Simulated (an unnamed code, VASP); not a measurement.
**GaAs in two plane-wave programs**

Aim: how closely do two programs agree when they are given the same cell, functional and k mesh? The cell is generated by rule, not measured, and may not be a known phase. The structure shown is the end of the unnamed-code relaxation below.

Calculated with the unnamed code; plane waves, with VASP 6.6.1 beside it; PBEsol.

### Step 1. Starting point

The structure is trigonal, space group R3m (No. 160). The conventional cell has a = 4.066 Å, b = 4.066 Å, c = 9.721 Å, α = 90.00°, β = 90.00°, γ = 120.00°. Nearest to Ga lie 4 As at 2.45 to 2.48 Å. Nearest to As lie 4 Ga at 2.45 to 2.48 Å. Farther neighbours are not listed.

### Step 2. The unnamed code: relaxation, PBEsol

The unnamed code runs on its default PAW (the set named soft_2) files.

This run makes the geometry at which the two programs are then compared.

input.yaml

```yaml
crystal:
  lattice:
    - [4.066, 0.0, 0.0]
    - [-2.033, 3.5212592918, 0.0]
    - [0.0, 0.0, 9.9590589381]
  atoms:
    - { symbol: Ga, position: [0.0, 0.0, 0.0] }
    - { symbol: As, position: [0.0, 0.0, 0.25] }
    - { symbol: Ga, position: [0.3333333333, 0.6666666667, 0.3333333333] }
    - { symbol: As, position: [0.3333333333, 0.6666666667, 0.5833333333] }
    - { symbol: Ga, position: [0.6666666667, 0.3333333333, 0.6666666667] }
    - { symbol: As, position: [0.6666666667, 0.3333333333, 0.9166666667] }
kpoints:
  mp_grid: { grid: [6, 6, 4] }
scf:
  occupations: { method: fixed }
  max_iter: 120
hamiltonian:
  xc: pbesol
output: {}
relax:
  f_tol: 0.01
  max_steps: 40
  cell: { fix: [a, b, angles] }
```

Command:

```sh
dft run input.yaml --threads 4 --pin off --max-ram 10240MiB --backend cpu --events-out ev --progress --plain --runs-dir out
```

Numbers of over 12 decimals in the logs are rounded to 6 here.

Output:

```text
Engine: dft, aarch64-unknown-linux-gnu
Pseudopotentials: kind: paw
Pseudopotential: Ga, paw, valence charge 13, recommended cutoff 420 eV (normal), Ga.paw
Pseudopotential: As, paw, valence charge 15, recommended cutoff 420 eV (normal), As.paw
Functional definition: PBEsol
  exchange = pbesol_x
  correlation = pbesol_c
Crystal: 6 atoms, lattice volume = 142.588 Å³
Basis set: ecut = 420 eV, 2793 PW (Γ), exchange–correlation on 60×60×144 points (8 copies of the dense FFT grid, shifted against one another)
Bands: 51, of which v1, the nominal top of the filled ones, is band 42 counted from 1 (41 counted from 0)
Symmetry: 18 space group operations
Space group: R3m (ITA 160), of the structure as read, at distance tolerance 5.2e-5 Å
k-points: 24 of 144 (time reversal used)
Non-local potential: Ga, projectors of the file, l = 0: 2, l = 1: 2, l = 2: 3, l = 3: 1
Non-local potential: As, projectors of the file, l = 0: 2, l = 1: 2, l = 2: 3, l = 3: 1
PAW form: soft (Blöchl's): semilocal exchange-correlation on the pseudo side does not see the compensation charge
PAW frozen core: Ga, regenerated for the run's functional, and the local potential with it (the file was generated under x = pbe(κ = 0.804, μ = 0.219515), c = pbe(β = 0.066725))
PAW frozen core: As, regenerated for the run's functional, and the local potential with it (the file was generated under x = pbe(κ = 0.804, μ = 0.219515), c = pbe(β = 0.066725))
PAW one-centre angular grid: Ga, 590 points (default); XC on 64 Gauss nodes
PAW one-centre angular grid: As, 590 points (default); XC on 64 Gauss nodes
Initial density: superposition of atomic densities (neutral atoms: chi_scale 0, normalization atom), corrected by the library's trained network
Initial wavefunctions: pseudopotential atomic-orbital guess
Functional: x = pbesol(κ = 0.804, μ = 0.123457), c = pbesol(β = 0.046)
SCF iter   1: F=—  HF=-25670.486715 eV  |F-HF|=—  |Δ(HF+E_count)|=         —  Δρ=3.14e-3  dr2=2.37e-2  ethr=1.77e-3  ⟨swp⟩=4.8  Hψ=3723  notcnv=0  defer=150
preconditioner: auto → Resta (q_TF=auto, 2.498 Å⁻¹)  ε∞=3.5  [insulator: Δε(μ)=0.059 eV  Ē_g=14.386 eV  n_scr=36 (ndim 8)  ℏωp=22.9 eV  f_vac=0.104  ε∞_Penn≈3.5]
SCF iter   2: F=—  HF=-25670.476939 eV  |F-HF|=—  |Δ(HF+E_count)|=   9.78e-3  Δρ=1.64e-3  dr2=6.20e-3  ethr=2.82e-5  ⟨swp⟩=3.0  Hψ=2482  notcnv=0  defer=161
SCF iter   3: F=—  HF=-25670.476264 eV  |F-HF|=—  |Δ(HF+E_count)|=   6.75e-4  Δρ=5.67e-4  dr2=7.29e-4  ethr=7.38e-6  ⟨swp⟩=2.0  Hψ=1774  notcnv=0  defer=137
automatic band count: iteration 3 solves 50 bands in place of 51: the levels show a gap, and the empty bands left out lie too high to hold charge; the band table lists the bands solved (type scf.n_extra_bands for more)
SCF iter   4: F=—  HF=-25670.476339 eV  |F-HF|=—  |Δ(HF+E_count)|=   7.53e-5  Δρ=2.61e-4  dr2=1.54e-4  ethr=8.68e-7  ⟨swp⟩=2.0  Hψ=1843  notcnv=0  defer=137
SCF iter   5: F=—  HF=-25670.476329 eV  |F-HF|=—  |Δ(HF+E_count)|=   1.04e-5  Δρ=1.24e-4  dr2=2.12e-5  ethr=1.83e-7  ⟨swp⟩=2.0  Hψ=1788  notcnv=0  defer=61
SCF iter   6: F=—  HF=-25670.476345 eV  |F-HF|=—  |Δ(HF+E_count)|=   1.65e-5  Δρ=2.24e-5  dr2=5.75e-7  ethr=2.52e-8  ⟨swp⟩=2.0  Hψ=1788  notcnv=0  defer=60
SCF iter   7: F=-25670.476347 eV  HF=-25670.476347 eV  |F-HF|=2.48e-8  |Δ(HF+E_count)|=   1.44e-6  Δρ=5.38e-6  dr2=3.01e-8  ethr=1.19e-10  ⟨swp⟩=4.2  Hψ=4324  notcnv=0
SCF 1 converged in 7 iterations: F = -25670.476347 eV  dr2 = 3.01e-8
  greatest PAW one-centre occupation: 0.999 electrons in one spin orbital (limit 2), on the As atom at site 5 (counted from 0), in its partial waves of l = 2
relax step   1: F+E_penalty+E_count = -25670.47634675 eV  Δ(F+E_penalty+E_count) = +0.000e0 eV  max|allowed force component| = 7.052e-3 eV/Å  Δτ_max = 0.0000 Å  P = -2.978 GPa  Ω = 142.588 Å³  fix = [a, b, alpha, beta, gamma]  reactions: a -2.922, b -2.922 GPa  (7 SCF iters, dr2 threshold 1.00e-7 eV, accepted)
[...]
relax step   2: F+E_penalty+E_count = -25670.50944494 eV  Δ(F+E_penalty+E_count) = -3.310e-2 eV  max|allowed force component| = 7.388e-2 eV/Å  Δτ_max = 0.0172 Å  P = -1.345 GPa  Ω = 138.752 Å³  energy of the carried Pulay correction = +6.817e-4 eV  fix = [a, b, alpha, beta, gamma]  reactions: a -2.090, b -2.090 GPa  (6 SCF iters, dr2 threshold 6.00e-7 eV, accepted)
[...]
relax step   3: F+E_penalty+E_count = -25670.51076363 eV  Δ(F+E_penalty+E_count) = -1.319e-3 eV  max|allowed force component| = 1.886e-2 eV/Å  Δτ_max = 0.0048 Å  P = -1.535 GPa  Ω = 139.179 Å³  energy of the carried Pulay correction = +6.049e-4 eV  fix = [a, b, alpha, beta, gamma]  reactions: a -2.265, b -2.265 GPa  (5 SCF iters, dr2 threshold 3.41e-7 eV, accepted)
[...]
relax step   4: F+E_penalty+E_count = -25670.51082511 eV  Δ(F+E_penalty+E_count) = -6.147e-5 eV  max|allowed force component| = 3.869e-4 eV/Å  Δτ_max = 0.0011 Å  P = -1.530 GPa  Ω = 139.174 Å³  energy of the carried Pulay correction = +6.058e-4 eV  fix = [a, b, alpha, beta, gamma]  reactions: a -2.291, b -2.291 GPa  (5 SCF iters, dr2 threshold 2.22e-8 eV, accepted)
[...]
relax step   5: F+E_penalty+E_count = -25670.51022125 eV  Δ(F+E_penalty+E_count) = +6.039e-4 eV  max|allowed force component| = 4.041e-4 eV/Å  Δτ_max = 0.0000 Å  P = -1.530 GPa  Ω = 139.174 Å³  fix = [a, b, alpha, beta, gamma]  reactions: a -2.291, b -2.291 GPa  stress off target by 7.17e-3 GPa on what of the cell is left free  SCF on the basis re-selected at this cell (its energy is not comparable with the rows above)  (6 SCF iters)
basis re-selected at this cell: Δ(F+E_penalty+E_count) = +6.039e-4 eV, ΔP = -0.000 GPa vs the last step (what re-selecting the basis moved, of the pressure what is left beyond the Pulay correction that the steps carried, after the strain that the cell walked since its last selection, with what the two solves' SCF thresholds leave and, on support functions, any second-order correction that the steps lacked; it is no m [...]
SCF converged after 6 iterations
Free energy (F): -25670.510221 eV
Harris-Foulkes:  -25670.510221 eV  (|F-HF|=7.28e-12)
Internal energy: -25670.510221 eV  (E = F + TS)
E sigma→0 (E₀):  -25670.510221 eV
Fermi energy:    7.786421 eV
--- Per-component energies (eV) ---
  E_band       = -973.903694
  E_kinetic    = 656.186078
  E_local      = -11871.822351  (includes V_loc(G=0)·N_el)
  E_nonlocal   = -726.763496
  E_hartree    = 5960.885266
  E_xc         = -440.568890
  E_vxc        = -410.776697  (∫ρ·V_xc dr)
  E_paw        = -11228.619133  (= ΣΔE_a)
  E_vpaw       = -542.497404  (= ΣTr[D̂ρ^β])
  E_aug_tail   = -0.000334  (compensation charges beyond the density's cutoff)
  E_ewald      = -8025.295582
  E_core_change = 5.488220  (= ΣΔE_core)
  E_smearing   = -0.000000  (= −TS)
  E_closure    = -0.000000  (closes the sum)
  Σ components = -25670.510221   (vs F -25670.510221, Δ=0.00e0)
--- Forces (eV/Å), atoms counted from 1 ---
  atom   1  Ga    -0.00000000     0.00000000     0.00040405
  atom   2  As    -0.00000000    -0.00000000    -0.00040413
  atom   3  Ga     0.00000000     0.00000000     0.00040405
  atom   4  As    -0.00000000    -0.00000000    -0.00040413
  atom   5  Ga     0.00000000     0.00000000     0.00040405
  atom   6  As    -0.00000000    -0.00000000    -0.00040413
  max |Σ_I F_I| component: 2.41e-7 eV/Å
--- Stress (GPa, compression-positive) ---
       -2.291157       0.000000       0.000000
        0.000000      -2.291157      -0.000000
        0.000000      -0.000000      -0.007174
  P = ⅓ Tr σ = -1.5298 GPa (-15.298 kbar)
--- Relaxed structure (4 steps of the walk, 4 accepted, 1 SCFs on fresh bases) ---
  F+E_penalty+E_count = -25670.51022125 eV   max|allowed force component| = 4.041e-4 eV/Å   (the final SCF, on the basis selected at the relaxed cell)
  cell:  # Å, volume = 139.1742 Å³
    - [4.066000, 0, 0]
    - [-2.033000, 3.521259, 0]
    - [0, 0, 9.720609]
  atoms:
    - { symbol: Ga, position: [-3.107624472988108e-19, 0, -0.00114279] }
    - { symbol: As, position: [3.107624472988108e-19, 0, 0.251143] }
    - { symbol: Ga, position: [0.333333, 0.666667, 0.332191] }
    - { symbol: As, position: [0.333333, 0.666667, 0.584476] }
    - { symbol: Ga, position: [0.666667, 0.333333, 0.665524] }
    - { symbol: As, position: [0.666667, 0.333333, 0.917809] }
```

Elapsed: 14 s, on 4 threads of Arm Neoverse V2, shared host; peak memory 0.5 GiB.

The column dr2 measures how far the density is from self-consistency, as an energy; F and HF (Harris–Foulkes) agree once it is small.

### Step 3. VASP: single point, PBEsol

The same cell, functional and mesh now go to VASP, with its own data sets.

Lines of VASP's logs that name or quote its potential files are left out.

INCAR

```
SYSTEM = GaAs
PREC = Accurate
ENCUT = 500
EDIFF = 1E-06
NELM = 120
ISMEAR = 0
SIGMA = 0.01
LREAL = .FALSE.
ALGO = Normal
GGA = PS
NBANDS = 33
LORBIT = 11
LWAVE = .FALSE.
LCHARG = .FALSE.
ISIF = 2
LASPH = .TRUE.
GGA_COMPAT = .FALSE.
EFERMI = MIDGAP
KPAR = 2
```

POSCAR

```
GaAs
1.0
    4.0660000000      0.0000000000      0.0000000000
   -2.0330000000      3.5212592918      0.0000000000
    0.0000000000      0.0000000000      9.7206089693
Ga As
3 3
Direct
    0.0000000000      0.0000000000      0.9988572075
    0.3333333333      0.6666666667      0.3321905409
    0.6666666667      0.3333333333      0.6655238742
    0.0000000000      0.0000000000      0.2511427925
    0.3333333333      0.6666666667      0.5844761258
    0.6666666667      0.3333333333      0.9178094591
```

KPOINTS

```
Automatic mesh
0
Gamma
6 6 4
0 0 0
```

The projector-augmented-wave data sets are Ga_d and As (PBE family, release 64).

Command:

```sh
mpirun -np 2 vasp_std
```

Output:

```text
[banner, memory and clock lines left out]
running    2 mpi-ranks, on    1 nodes
 distrk:  each k-point on    1 cores,    2 groups
 distr:  one band on    1 cores,    1 groups

 POSCAR found type information on POSCAR GaAs
 POSCAR found :  2 types and       6 ions
|                                                                             |
|               ----> ADVICE to this user running VASP <----                  |
|                                                                             |
|     You enforced a specific xc type in the INCAR file but a different       |
|     [... a line on the potential file left out ...]
|     I HOPE YOU KNOW WHAT YOU ARE DOING!                                     |
|                                                                             |

 LDA part: xc-table for (Slater+PW92), standard interpolation
 POSCAR, INCAR and KPOINTS ok, starting setup
 FFT: planning ... GRIDC
 FFT: planning ... GRID_SOFT
 FFT: planning ... GRID
 WAVECAR not read
 entering main loop
       N       E                     dE             d eps       ncg     rms          rms(c)
DAV:   1     0.401526619560E+03    0.40153E+03   -0.25152E+04  1656   0.225E+03
DAV:   2     0.268802209852E+02   -0.37465E+03   -0.36592E+03  1704   0.516E+02
DAV:   3    -0.254866318365E+02   -0.52367E+02   -0.51385E+02  1895   0.150E+02
DAV:   4    -0.277440834913E+02   -0.22575E+01   -0.22507E+01  1970   0.327E+01
DAV:   5    -0.277932039630E+02   -0.49120E-01   -0.49068E-01  1923   0.455E+00    0.497E+00
DAV:   6    -0.273004135730E+02    0.49279E+00   -0.92592E-01  2257   0.130E+01    0.281E+00
DAV:   7    -0.272141577316E+02    0.86256E-01   -0.41623E-01  2050   0.353E+00    0.818E-01
DAV:   8    -0.272108967300E+02    0.32610E-02   -0.76634E-02  1987   0.326E+00    0.191E-01
DAV:   9    -0.272109009593E+02   -0.42294E-05   -0.95016E-03  2050   0.146E+00    0.743E-02
DAV:  10    -0.272109482699E+02   -0.47311E-04   -0.11582E-03  1921   0.305E-01    0.342E-02
DAV:  11    -0.272110528097E+02   -0.10454E-03   -0.30284E-04  2042   0.115E-01    0.139E-02
DAV:  12    -0.272110496615E+02    0.31481E-05   -0.37797E-05  1911   0.576E-02    0.940E-03
DAV:  13    -0.272110510055E+02   -0.13440E-05   -0.17019E-05  1645   0.145E-02    0.842E-03
DAV:  14    -0.272110495034E+02    0.15021E-05   -0.57799E-06  1580   0.123E-02    0.100E-03
DAV:  15    -0.272110495901E+02   -0.86673E-07   -0.38157E-07   989   0.331E-03
   1 F= -.27211050E+02 E0= -.27211050E+02  d E =-.295696E-37
```

From OUTCAR (step 3):

```text
ion  position               nearest neighbor table
   1  0.000  0.000  0.999-   4 2.45   6 2.48   6 2.48   6 2.48
   2  0.333  0.667  0.332-   5 2.45   4 2.48   4 2.48   4 2.48
   3  0.667  0.333  0.666-   6 2.45   5 2.48   5 2.48   5 2.48
   4  0.000  0.000  0.251-   1 2.45   2 2.48   2 2.48   2 2.48
   5  0.333  0.667  0.584-   2 2.45   3 2.48   3 2.48   3 2.48
   6  0.667  0.333  0.918-   3 2.45   1 2.48   1 2.48   1 2.48

  LATTYP: Found a hexagonal cell.
 ALAT       =     4.0660000000
 C/A-ratio  =     2.3907055999

 Subroutine GETGRP returns: Found  6 space group operations
 (whereof  6 operations were pure point group operations)

The static configuration has the point symmetry C_3v.

 Found     24 irreducible k-points:

   k-points           NKPTS =     24   k-points in BZ     NKDIM =     24   number of bands    NBANDS=     33

   dimension x,y,z NGX =    30 NGY =   30 NGZ =   72
   dimension x,y,z NGXF=    60 NGYF=   60 NGZF=  144

   ENCUT  =  500.0 eV  36.75 Ry    6.06 a.u.   7.41  7.41 17.72*2*pi/ulx,y,z

   NELECT =      54.0000    total number of electrons

 k-points in reciprocal lattice and weights: Automatic mesh
   0.00000000  0.00000000  0.00000000       0.007
   0.16666667  0.00000000  0.00000000       0.042
   0.33333333  0.00000000  0.00000000       0.042
   0.50000000  0.00000000  0.00000000       0.021
   0.16666667  0.16666667  0.00000000       0.042
   0.33333333  0.16666667  0.00000000       0.083
   0.33333333  0.33333333  0.00000000       0.014
   0.00000000  0.00000000  0.25000000       0.014
   0.16666667  0.00000000  0.25000000       0.042
[...]
0.33333333  0.16666667  0.50000000       0.083
   0.33333333  0.33333333  0.50000000       0.014

 average (electrostatic) potential at core
       1 -66.4387       2 -66.4387       3 -66.4387       4 -50.4288       5 -50.4288
       6 -50.4288

 E-fermi :   3.7412

 k-point     1 :       0.0000    0.0000    0.0000
  band No.  band energies     occupation
    ...
     23       2.5596      2.00000
     24       2.5596      2.00000
     25       3.5070      2.00000
     26       3.5070      2.00000
     27       3.6535      2.00000
     28       3.8289      0.00000
     29       4.4287      0.00000
     30       4.4287      0.00000
     31       7.1627      0.00000
     32       7.1627      0.00000
    ...

 k-point     2 :       0.1667    0.0000    0.0000
  band No.  band energies     occupation
    ...
     23       1.4076      2.00000
     24       1.8522      2.00000
     25       2.5406      2.00000
     26       2.9855      2.00000
     27       3.2123      2.00000
     28       5.4092      0.00000
     29       5.7080      0.00000
     30       5.8061      0.00000
     31       7.3167      0.00000
     32       7.5621      0.00000
    ...

 k-point     3 :       0.3333    0.0000    0.0000
  band No.  band energies     occupation
    ...
     23       0.8622      2.00000
     24       1.1398      2.00000
     25       2.1028      2.00000
     26       2.1405      2.00000
     27       2.2556      2.00000
     28       5.1694      0.00000
     29       5.7254      0.00000
     30       5.9640      0.00000
     31       6.2545      0.00000
     32       7.7267      0.00000
    ...

  Total       -1.8789031     -1.8789031      0.1108524      0.0000000     -0.0000000      0.0000000
  in kB      -21.6299792    -21.6299792      1.2761359      0.0000000     -0.0000000      0.0000000
  external PRESSURE =     -13.9946075 kB  Pullay stress =       0.0000000 kB

  energy-cutoff  :      500.00
  volume of cell :      139.17
      direct lattice vectors                 reciprocal lattice vectors
     4.066000000  0.000000000  0.000000000     0.245941958  0.141994655  0.000000000
    -2.033000000  3.521259292  0.000000000     0.000000000  0.283989311  0.000000000
     0.000000000  0.000000000  9.720608969     0.000000000  0.000000000  0.102874213

 POSITION                                       TOTAL-FORCE (eV/Angst)
 -----------------------------------------------------------------------------------
      0.00000      0.00000      9.70950         0.000000     -0.000000      0.000916
     -0.00000      2.34751      3.22909         0.000000     -0.000000      0.000916
      2.03300      1.17375      6.46930         0.000000     -0.000000      0.000916
      0.00000      0.00000      2.44126        -0.000000     -0.000000     -0.000916
     -0.00000      2.34751      5.68146        -0.000000      0.000000     -0.000916
      2.03300      1.17375      8.92167        -0.000000      0.000000     -0.000916
 -----------------------------------------------------------------------------------
    total drift:                               -0.000003     -0.000001      0.004803

  FREE ENERGIE OF THE ION-ELECTRON SYSTEM (eV)
  ---------------------------------------------------
  free  energy   TOTEN  =       -27.2110495901 eV

  energy  without entropy=      -27.2110495901  energy(sigma->0) =      -27.21104959

 total charge
# of ion       s       p       d       tot
------------------------------------------
    1        0.883   0.777   9.990  11.649
    2        0.883   0.777   9.990  11.649
    3        0.883   0.777   9.990  11.649
    4        1.214   1.572   0.029   2.815
    5        1.214   1.572   0.029   2.815
    6        1.214   1.572   0.029   2.815
--------------------------------------------------
tot          6.289   7.047  30.057  43.393

[... 3 further parts left out ...]
```

The run ends at a pressure of -1.40 GPa, with forces up to 9.2e-4 eV/Å.

### Step 4. Side by side

Known differences besides the potentials themselves: fixed occupations in the unnamed code, narrow Gaussian smearing in VASP; the data sets hold 84 valence electrons in the unnamed code (on its default PAW (the set named soft_2) files) and 54 in VASP; the cutoff is 420 eV in the unnamed code and 500 eV in VASP; the unnamed code makes its cores anew for this functional, VASP keeps those of its PBE data sets; the unnamed code's pressure holds a Pulay correction, VASP's none. Total energies have different zeros and are not compared.

The two programs side by side:

```csv
quantity,unnamed code,VASP,difference
pressure (GPa),-1.53,-1.40,-0.13
gap on the k mesh (eV),0.168,0.175,-0.008
```

A gap on the mesh is an upper bound, since the band edges may lie between its points.

### Step 5. What came out

| Quantity | Value |
| --- | --- |
| difference in gap on the k mesh (single point, PBEsol) | -0.0077 eV |

In words: The difference in gap on the k mesh is -0.0077 eV (single point, PBEsol), within the 0.08 eV picked in this series as the mark of a large difference. The data sets hold unlike numbers of valence electrons (84 in the unnamed code and 54 in VASP), so part of the differences may come from the potentials. How closely two codes agree says nothing of how well the functional describes the real material.

[Lines on the potential files, build, host, timing and source positions are cut from VASP's logs without a mark.]

[Logs are printed without paths, hosts, clocks, repeated set-up lines and the standing remarks that a program may print on its own settings, such as how far it seeks lower states.]

[Hosts, paths, dates, database ids (printed as entryN), source tags and the programs' standing remarks are cut or masked in the printed files.]

[VASP runs that did not converge can be left out without a line of their own.]
